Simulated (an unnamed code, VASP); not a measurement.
# W2N in two plane-wave programs

One calculation is typed for both programs; each brings its own data sets. How far apart do they land? The cell is taken from a series of runs on this material, whose earlier steps may have relaxed, scaled, displaced or heated it; both programs get it as it stands.

Method: plane waves, with VASP 6.6.1 beside it; PBEsol, in the unnamed code.

### 1. The structure

The cell holds 3 atoms: 1 N and 2 W. Cell: a = 2.757 Å, b = 2.757 Å, c = 28.600 Å, α = 90.0°, β = 90.0°, γ = 120.0°. Vacuum lies along c.

### 2. VASP: zone-centre phonons, PBEsol

Second derivatives magnify differences that forces hide, and they need a tight electronic threshold.

Lines of VASP's logs that name or quote its potential files are left out.

File INCAR:

```
SYSTEM = W2N
PREC = Accurate
ENCUT = 600
EDIFF = 1E-08
NELM = 120
ISMEAR = 1
SIGMA = 0.15
LREAL = .FALSE.
ALGO = Normal
GGA = PS
NBANDS = 14
LASPH = .TRUE.
LORBIT = 11
LWAVE = .FALSE.
LCHARG = .FALSE.
ISIF = 2
IBRION = 8
GGA_COMPAT = .FALSE.
NELMDL = -8
KPAR = 2
```

File POSCAR:

```
W2N
1.0
    2.7572366177      0.0000000000      0.0000000000
   -1.3786183089      2.3878369552      0.0000000000
    0.0000000000      0.0000000000     28.6000000000
N W
1 2
Direct
    0.0000000000      0.0000000000      0.3496503497
    0.3333333333      0.6666666667      0.3999103818
    0.6666666667      0.3333333333      0.2993903176
```

File KPOINTS:

```
Automatic mesh
0
Gamma
18 18 1
0 0 0
```

PAW data sets: N and W (PBE family, release 64).

Run with:

```
> mpirun -np 2 vasp_std
```

Numbers of over 12 decimals in the logs are rounded to 6 here.

The log of the run:

```text
[banner, memory and clock lines left out]
running    2 mpi-ranks, on    1 nodes
 distrk:  each k-point on    1 cores,    2 groups
 distr:  one band on    1 cores,    1 groups

 POSCAR found type information on POSCAR N W
 POSCAR found :  2 types and       3 ions
|                                                                             |
|               ----> ADVICE to this user running VASP <----                  |
|                                                                             |
|     You enforced a specific xc type in the INCAR file but a different       |
|     [... a line on the potential file left out ...]
|     I HOPE YOU KNOW WHAT YOU ARE DOING!                                     |
|                                                                             |

 LDA part: xc-table for (Slater+PW92), standard interpolation
 POSCAR, INCAR and KPOINTS ok, starting setup
 FFT: planning ... GRIDC
 FFT: planning ... GRID_SOFT
 FFT: planning ... GRID
 WAVECAR not read
 entering main loop
       N       E                     dE             d eps       ncg     rms          rms(c)
DAV:   1     0.127138971539E+03    0.12714E+03   -0.60653E+03  1036   0.968E+02
DAV:   2    -0.203911547259E+02   -0.14753E+03   -0.14021E+03  1854   0.205E+02
DAV:   3    -0.365140367072E+02   -0.16123E+02   -0.15775E+02  1456   0.816E+01
DAV:   4    -0.370347249557E+02   -0.52069E+00   -0.51625E+00  1490   0.170E+01
DAV:   5    -0.370494817713E+02   -0.14757E-01   -0.14747E-01  1478   0.236E+00
DAV:   6    -0.370500112269E+02   -0.52946E-03   -0.52938E-03  1612   0.390E-01
DAV:   7    -0.370500174146E+02   -0.61877E-05   -0.61877E-05  1468   0.394E-02
DAV:   8    -0.370500175949E+02   -0.18030E-06   -0.18004E-06  1600   0.514E-03    0.353E+01
DAV:   9    -0.340838548575E+02    0.29662E+01   -0.12786E+01  1542   0.260E+01    0.145E+01
DAV:  10    -0.337124497147E+02    0.37141E+00   -0.23147E+00  1426   0.125E+01    0.749E+00
DAV:  11    -0.336116946560E+02    0.10076E+00   -0.46301E-01  1472   0.565E+00    0.925E-01
DAV:  12    -0.336038859625E+02    0.78087E-02   -0.42050E-02  1348   0.160E+00    0.621E-01
DAV:  13    -0.336031905371E+02    0.69543E-03   -0.39960E-03  1438   0.498E-01    0.894E-02
DAV:  14    -0.336031137289E+02    0.76808E-04   -0.47740E-04  1448   0.182E-01    0.427E-02
[...]
DAV:  22    -0.336032777833E+02   -0.70992E-05   -0.26513E-07  1124   0.139E-03    0.212E-04
DAV:  23    -0.336032823825E+02   -0.45992E-05   -0.18466E-07  1118   0.878E-04    0.205E-04
DAV:  24    -0.336032833346E+02   -0.95211E-06   -0.20504E-08  1046   0.435E-04    0.646E-05
DAV:  25    -0.336032838806E+02   -0.54604E-06   -0.12973E-08   926   0.333E-04    0.118E-04
DAV:  26    -0.336032839735E+02   -0.92917E-07   -0.18868E-09   844   0.144E-04    0.642E-05
DAV:  27    -0.336032839914E+02   -0.17880E-07   -0.24883E-10   632   0.654E-05    0.179E-05
DAV:  28    -0.336032840117E+02   -0.20284E-07   -0.27792E-10   686   0.524E-05    0.621E-06
DAV:  29    -0.336032840122E+02   -0.52228E-09   -0.13527E-11   572   0.206E-05
   1 F= -.33603284E+02 E0= -.33603401E+02  d E =0.351109E-03
 Linear response reoptimize wavefunctions to high precision
DAV:   1    -0.336032840134E+02   -0.11905E-08    0.10575E-11   686   0.131E-05
DAV:   2    -0.336032840134E+02   -0.10914E-10    0.30095E-11   572   0.650E-06
 Linear response DOF=           4
 Linear response progress:
  Degree of freedom:   1/  4
       N       E                     dE             d eps       ncg     rms          rms(c)
RMM:   1    -0.223186957603E+00   -0.22319E+00    0.18831E-01  5766   0.315E+00
RMM:   2    -0.223806042569E+00   -0.61908E-03   -0.96748E-03  4113   0.691E-01    0.258E-01
RMM:   3    -0.224840599821E+00   -0.10346E-02   -0.12210E-03  4229   0.203E-01    0.142E-01
RMM:   4    -0.226336644068E+00   -0.14960E-02   -0.54171E-04  3903   0.151E-01    0.256E-02
RMM:   5    -0.226248967707E+00    0.87676E-04   -0.36903E-05  4560   0.402E-02    0.434E-03
RMM:   6    -0.226193994162E+00    0.54974E-04   -0.25326E-06  4553   0.865E-03    0.102E-03
RMM:   7    -0.226183083071E+00    0.10911E-04   -0.12795E-08  4721   0.184E-03    0.394E-04
RMM:   8    -0.226182253636E+00    0.82943E-06   -0.42252E-09  4859   0.465E-04    0.882E-05
RMM:   9    -0.226182353879E+00   -0.10024E-06   -0.99362E-09  4869   0.168E-04    0.306E-05
RMM:  10    -0.226182308493E+00    0.45386E-07   -0.25173E-08  4937   0.883E-05    0.966E-06
RMM:  11    -0.226182281798E+00    0.26695E-07   -0.12555E-08  4810   0.622E-05    0.353E-06
RMM:  12    -0.226182319407E+00   -0.37609E-07   -0.36263E-08  4637   0.533E-05    0.959E-07
RMM:  13    -0.226182321222E+00   -0.18146E-08   -0.15263E-08  4294   0.482E-05    0.546E-07
 first order change of Fermi-energy   0.39513E-02
 force on displaced ion       1 direction 1 :  -6.024   0.000   0.000
 Linear response progress:
  Degree of freedom:   2/  4
       N       E                     dE             d eps       ncg     rms          rms(c)
RMM:   1    -0.273023778860E+00   -0.27302E+00    0.29640E-01  2219   0.336E+00
RMM:   2    -0.274445574070E+00   -0.14218E-02   -0.94489E-03  1707   0.743E-01    0.694E-01
RMM:   3    -0.275032209223E+00   -0.58664E-03   -0.18455E-03  1712   0.261E-01    0.435E-01
RMM:   4    -0.282145830042E+00   -0.71136E-02   -0.39389E-03  1982   0.277E-01    0.325E-01
RMM:   5    -0.276581796847E+00    0.55640E-02   -0.27026E-03  1921   0.235E-01    0.320E-02
RMM:   6    -0.276286580898E+00    0.29522E-03   -0.10938E-04  1658   0.620E-02    0.728E-03
RMM:   7    -0.276233171146E+00    0.53410E-04   -0.10061E-05  1885   0.145E-02    0.325E-03
RMM:   8    -0.276217099187E+00    0.16072E-04   -0.12317E-06  1877   0.312E-03    0.113E-03
RMM:   9    -0.276212487622E+00    0.46116E-05    0.14718E-08  1882   0.105E-03    0.268E-04
RMM:  10    -0.276213207600E+00   -0.71998E-06   -0.24822E-07  1797   0.589E-04    0.194E-04
RMM:  11    -0.276213306888E+00   -0.99288E-07    0.96358E-08  1856   0.414E-04    0.964E-05
RMM:  12    -0.276213168901E+00    0.13799E-06    0.28057E-08  1880   0.377E-04    0.546E-05
RMM:  13    -0.276213262081E+00   -0.93180E-07   -0.43509E-07  1915   0.216E-04    0.308E-05
RMM:  14    -0.276213183266E+00    0.78815E-07   -0.19808E-08  1909   0.176E-04    0.238E-05
RMM:  15    -0.276213176333E+00    0.69332E-08   -0.30434E-07  1936   0.164E-04    0.632E-06
RMM:  16    -0.276213185065E+00   -0.87314E-08   -0.78525E-08  1881   0.689E-05    0.621E-06
 first order change of Fermi-energy  -0.69272E-02
 force on displaced ion       1 direction 3 :  -0.000   0.000 -19.568
 Linear response progress:
  Degree of freedom:   3/  4
       N       E                     dE             d eps       ncg     rms          rms(c)
RMM:   1    -0.110216104811E+00   -0.11022E+00   -0.99581E-02  7904   0.204E+00
RMM:   2    -0.107294374317E+00    0.29217E-02   -0.42209E-03  7090   0.430E-01    0.204E-01
RMM:   3    -0.106201706176E+00    0.10927E-02   -0.62134E-04  7511   0.135E-01    0.121E-01
RMM:   4    -0.105601350411E+00    0.60036E-03   -0.66342E-04  7404   0.155E-01    0.202E-02
RMM:   5    -0.105616279511E+00   -0.14929E-04   -0.31144E-05  8370   0.214E-02    0.344E-03
RMM:   6    -0.105617911571E+00   -0.16321E-05   -0.25699E-06  8329   0.649E-03    0.427E-03
RMM:   7    -0.105617345892E+00    0.56568E-06   -0.32944E-07  8024   0.334E-03    0.777E-04
RMM:   8    -0.105616964954E+00    0.38094E-06   -0.34772E-08  8731   0.112E-03    0.190E-04
RMM:   9    -0.105616670122E+00    0.29483E-06   -0.66886E-08  8811   0.310E-04    0.728E-05
RMM:  10    -0.105616574345E+00    0.95778E-07   -0.72200E-08  8769   0.124E-04    0.186E-05
RMM:  11    -0.105616563154E+00    0.11191E-07   -0.24232E-08  9114   0.554E-05    0.499E-06
RMM:  12    -0.105616569329E+00   -0.61755E-08    0.49608E-10  8689   0.327E-05    0.150E-06
 first order change of Fermi-energy   0.18704E-03
 force on displaced ion       2 direction 1 :  -4.642   0.001   0.001
 Linear response progress:
  Degree of freedom:   4/  4
       N       E                     dE             d eps       ncg     rms          rms(c)
RMM:   1    -0.163701459290E+00   -0.16370E+00   -0.91978E-02  1860   0.200E+00
RMM:   2    -0.160390883913E+00    0.33106E-02   -0.52992E-03  1608   0.494E-01    0.550E-01
RMM:   3    -0.160288022824E+00    0.10286E-03   -0.64357E-04  1815   0.146E-01    0.325E-01
RMM:   4    -0.162433467205E+00   -0.21454E-02   -0.17565E-03  1995   0.203E-01    0.222E-01
RMM:   5    -0.160354861535E+00    0.20786E-02   -0.10854E-03  1938   0.149E-01    0.360E-02
RMM:   6    -0.160333482834E+00    0.21379E-04   -0.34828E-05  1756   0.365E-02    0.923E-03
RMM:   7    -0.160305416794E+00    0.28066E-04   -0.53827E-06  1832   0.145E-02    0.241E-03
RMM:   8    -0.160302920181E+00    0.24966E-05   -0.49727E-07  1886   0.368E-03    0.669E-04
RMM:   9    -0.160301897247E+00    0.10229E-05   -0.30343E-07  1926   0.955E-04    0.256E-04
RMM:  10    -0.160300995296E+00    0.90195E-06   -0.12916E-07  1845   0.354E-04    0.819E-05
RMM:  11    -0.160301074508E+00   -0.79211E-07   -0.15289E-07  1892   0.186E-04    0.507E-05
RMM:  12    -0.160301320462E+00   -0.24595E-06   -0.14966E-07  1834   0.186E-04    0.281E-05
RMM:  13    -0.160301669133E+00   -0.34867E-06   -0.70846E-08  1889   0.149E-04    0.203E-05
RMM:  14    -0.160301699038E+00   -0.29906E-07    0.45451E-08  1909   0.630E-05    0.824E-06
RMM:  15    -0.160301752617E+00   -0.53579E-07    0.15066E-08  1876   0.814E-05    0.705E-06
RMM:  16    -0.160301773467E+00   -0.20850E-07    0.94692E-09  1895   0.417E-05    0.330E-06
RMM:  17    -0.160301782291E+00   -0.88243E-08    0.42320E-09  1791   0.387E-05    0.147E-06
 first order change of Fermi-energy  -0.27762E+00
 force on displaced ion       2 direction 3 :  -0.000   0.000 -12.506
 Linear response finished
```

OUTCAR, selected parts (step 2):

```text
ion  position               nearest neighbor table
   1  0.000  0.000  0.350-   2 2.14   3 2.14   3 2.14   2 2.14   3 2.14   2 2.14
   2  0.333  0.667  0.400-   1 2.14   1 2.14   1 2.14   3 3.29   3 3.29   3 3.29
   3  0.667  0.333  0.299-   1 2.14   1 2.14   1 2.14   2 3.29   2 3.29   2 3.29

  LATTYP: Found a hexagonal cell.
 ALAT       =     2.7572366177
 C/A-ratio  =    10.3727042563

 Subroutine GETGRP returns: Found 12 space group operations
 (whereof  6 operations were pure point group operations)

The static configuration has the point symmetry C_3v.
 The point group associated with its full space group is D_3d.

 Found     37 irreducible k-points:

   k-points           NKPTS =     37   k-points in BZ     NKDIM =     37   number of bands    NBANDS=     14

   dimension x,y,z NGX =    24 NGY =   24 NGZ =  240
   dimension x,y,z NGXF=    48 NGYF=   48 NGZF=  480

   ENCUT  =  600.0 eV  44.10 Ry    6.64 a.u.   5.51  5.51 57.12*2*pi/ulx,y,z

   NELECT =      17.0000    total number of electrons

 k-points in reciprocal lattice and weights: Automatic mesh
   0.00000000  0.00000000  0.00000000       0.003
   0.05555556 -0.00000000  0.00000000       0.019
   0.11111111 -0.00000000  0.00000000       0.019
   0.16666667 -0.00000000  0.00000000       0.019
   0.22222222  0.00000000  0.00000000       0.019
   0.27777778 -0.00000000  0.00000000       0.019
   0.33333333 -0.00000000  0.00000000       0.019
   0.38888889 -0.00000000  0.00000000       0.019
   0.44444444  0.00000000  0.00000000       0.019
[...]
0.33333333  0.27777778  0.00000000       0.037
   0.33333333  0.33333333  0.00000000       0.006

 average (electrostatic) potential at core
       1 -73.3360       2 -48.5484       3 -48.5484

  Total       -0.4244331     -0.4244331      0.0716786      0.0000000      0.0000000      0.0000000
  in kB       -3.6113956     -3.6113956      0.6098957      0.0000000      0.0000000      0.0000000
  external PRESSURE =      -2.2042985 kB  Pullay stress =       0.0000000 kB

  energy-cutoff  :      600.00
  volume of cell :      188.30
      direct lattice vectors                 reciprocal lattice vectors
     2.757236618  0.000000000  0.000000000     0.362681967  0.209394531  0.000000000
    -1.378618309  2.387836955  0.000000000     0.000000000  0.418789063  0.000000000
     0.000000000  0.000000000 28.600000000     0.000000000  0.000000000  0.034965035

 POSITION                                       TOTAL-FORCE (eV/Angst)
 -----------------------------------------------------------------------------------
      0.00000      0.00000     10.00000        -0.000000      0.000000      0.000000
     -0.00000      1.59189     11.43744         0.000000     -0.000000      0.036993
      1.37862      0.79595      8.56256        -0.000000      0.000000     -0.036993
 -----------------------------------------------------------------------------------
    total drift:                               -0.000000     -0.000000     -0.000014

 Eigenvectors and eigenvalues of the dynamical matrix
 ----------------------------------------------------

   1 f  =   18.830585 THz   118.316056 2PiTHz  628.120711 cm-1    77.877008 meV
             X         Y         Z           dx          dy          dz
      0.000000  0.000000 10.000000     0.000000   -0.000000    0.981477
     -0.000000  1.591891 11.437437     0.000000   -0.000000   -0.135469
      1.378618  0.795946  8.562563    -0.000000    0.000000   -0.135469

   2 f  =   10.447495 THz    65.643549 2PiTHz  348.490930 cm-1    43.207349 meV
             X         Y         Z           dx          dy          dz
      0.000000  0.000000 10.000000    -0.502054    0.843429   -0.000000
     -0.000000  1.591891 11.437437     0.069164   -0.116193    0.000000
      1.378618  0.795946  8.562563     0.069164   -0.116193   -0.000000

   3 f  =   10.447495 THz    65.643549 2PiTHz  348.490930 cm-1    43.207349 meV
             X         Y         Z           dx          dy          dz
      0.000000  0.000000 10.000000     0.843429    0.502054   -0.000000
     -0.000000  1.591891 11.437437    -0.116193   -0.069164   -0.000000
      1.378618  0.795946  8.562563    -0.116193   -0.069164   -0.000000

   4 f  =    4.498332 THz    28.263851 2PiTHz  150.048189 cm-1    18.603596 meV
             X         Y         Z           dx          dy          dz
      0.000000  0.000000 10.000000    -0.000000    0.000000    0.000000
     -0.000000  1.591891 11.437437     0.000000   -0.000000   -0.707107
      1.378618  0.795946  8.562563    -0.000000    0.000000    0.707107

   5 f  =    2.889740 THz    18.156772 2PiTHz   96.391353 cm-1    11.950999 meV
             X         Y         Z           dx          dy          dz
      0.000000  0.000000 10.000000    -0.000000    0.000000   -0.000000
     -0.000000  1.591891 11.437437     0.361667   -0.607616    0.000000
      1.378618  0.795946  8.562563    -0.361667    0.607616   -0.000000

   6 f  =    2.889740 THz    18.156772 2PiTHz   96.391353 cm-1    11.950999 meV
             X         Y         Z           dx          dy          dz
      0.000000  0.000000 10.000000    -0.000000   -0.000000   -0.000000
     -0.000000  1.591891 11.437437     0.607616    0.361667   -0.000000
      1.378618  0.795946  8.562563    -0.607616   -0.361667   -0.000000

   7 f/i=    0.001166 THz     0.007329 2PiTHz    0.038909 cm-1     0.004824 meV
             X         Y         Z           dx          dy          dz
      0.000000  0.000000 10.000000     0.000000   -0.000000    0.191582
     -0.000000  1.591891 11.437437     0.000000   -0.000000    0.694009
      1.378618  0.795946  8.562563     0.000000   -0.000000    0.694009

   8 f/i=    0.003097 THz     0.019457 2PiTHz    0.103296 cm-1     0.012807 meV
             X         Y         Z           dx          dy          dz
      0.000000  0.000000 10.000000    -0.031194   -0.188669   -0.000000
     -0.000000  1.591891 11.437437    -0.113216   -0.684761   -0.000000
      1.378618  0.795946  8.562563    -0.113216   -0.684761   -0.000000

   9 f/i=    0.003097 THz     0.019457 2PiTHz    0.103296 cm-1     0.012807 meV
             X         Y         Z           dx          dy          dz
      0.000000  0.000000 10.000000     0.188669   -0.031194   -0.000000
     -0.000000  1.591891 11.437437     0.684761   -0.113216   -0.000000
      1.378618  0.795946  8.562563     0.684761   -0.113216   -0.000000

 ELASTIC MODULI CONTR FROM IONIC RELAXATION (kBar)
 Direction    XX          YY          ZZ          XY          YZ          ZX
 --------------------------------------------------------------------------------
 XX        -368.3146   -332.3668   -432.8573      0.0000     40.4056     -0.0000
 YY        -332.3668   -368.3146   -432.8573      0.0000    -40.4056      0.0000
 ZZ        -432.8573   -432.8573   -534.8091      0.0000     -0.0000      0.0000
 XY           0.0000      0.0000      0.0000    -17.9739      0.0000     53.5372
 YZ          40.4056    -40.4056     -0.0000      0.0000    -90.8325      0.0000
 ZX          -0.0000      0.0000      0.0000     53.5372      0.0000   -159.4658
 --------------------------------------------------------------------------------
```

This run has no spin polarisation, so a moment on W, if there is one, isn't seen. Its electron count is odd, so without a moment it is a metal by construction.

(Continued in part 2 of 2.)

[Lines on the potential files, build, host, timing and source positions are cut from VASP's logs without a mark.]

[Logs are printed without paths, hosts, clocks, repeated set-up lines and the standing remarks that a program may print on its own settings, such as how far it seeks lower states.]

[Hosts, paths, dates, database ids (printed as entryN), source tags and the programs' standing remarks are cut or masked in the printed files.]

[VASP runs that did not converge can be left out without a line of their own.]
